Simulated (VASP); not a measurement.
Consider the following.

```
CELL_PARAMETERS angstrom
      1.78000    -3.08305     0.00000
      1.78000     3.08305     0.00000
      0.00000     0.00000     5.59000
ATOMIC_POSITIONS crystal
  Er 0.35893 0.70848 0.25000
  Er 0.66667 0.33333 0.75000
```

Calculation: PBE GGA, VASP's PBE PAW potentials (set 64) (plane waves; VASP). Settings: 400 eV cut-off, 9×9×5 Γ-centred mesh, first-order Methfessel-Paxton smearing of 0.10 eV, potentials Er_3.

The 4f electrons are frozen in the core of the lanthanide potential, so 4f levels, which can set the real gap, and their magnetism are missing.

The ions are relaxed. Give the cell that the relaxation ends in.

```
CELL_PARAMETERS angstrom
      1.78000    -3.08305     0.00000
      1.78000     3.08305     0.00000
      0.00000     0.00000     5.59000
ATOMIC_POSITIONS crystal
  Er 0.34651 0.68731 0.25000
  Er 0.67909 0.35451 0.75000
```
Space group P6_3/mmc (194), at a tolerance of 0.03 Å.

How much energy does the relaxation gain?

The energy (σ→0) changes by -7.1 meV/atom, in 5 ionic steps.

The compound is Er in the hcp structure. In the starting cell atoms are displaced from their ideal sites. This run relaxes the ions in a fixed cell. Symmetry was kept, so distortions that lower it aren't found.
